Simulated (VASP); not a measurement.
Data:

```
CELL_PARAMETERS angstrom
      0.00000     2.74890     2.74890
      2.74890     0.00000     2.74890
      2.74890     2.74890     0.00000
ATOMIC_POSITIONS crystal
  Cd 0.98727 0.01273 0.03092
  F  0.25000 0.25000 0.25000
  F  0.75000 0.75000 0.75000
```

The numbers are results of PBE GGA, VASP's PBE PAW potentials (set 64) (plane waves; VASP 6.6.1), not measurements. Numerical set-up: 520 eV cut-off, 5×5×5 Γ-centred mesh, Gaussian smearing of 0.050 eV, potentials Cd F.

Q: The ions, cell shape and volume are relaxed. Which structure does the run end with?

A: 
```
CELL_PARAMETERS angstrom
      0.00440     2.74488     2.74467
      2.74767     0.00436     2.74467
      2.75207     2.74924     0.00000
ATOMIC_POSITIONS crystal
  Cd 0.99589 0.00411 0.01004
  F  0.24553 0.25415 0.26060
  F  0.74585 0.75447 0.76028
```
Space group Fm-3m (225), at a tolerance of 0.03 Å.

Q: How do energy and volume change from the first to the last step?

A: The energy (σ→0) changes by -11.8 meV/atom and the volume by -0.3 %, in 8 ionic steps.

The compound is CdF2 in the fluorite structure. In the starting cell atoms are displaced from their ideal sites. This run relaxes it. Symmetry was kept, so distortions that lower it aren't found.
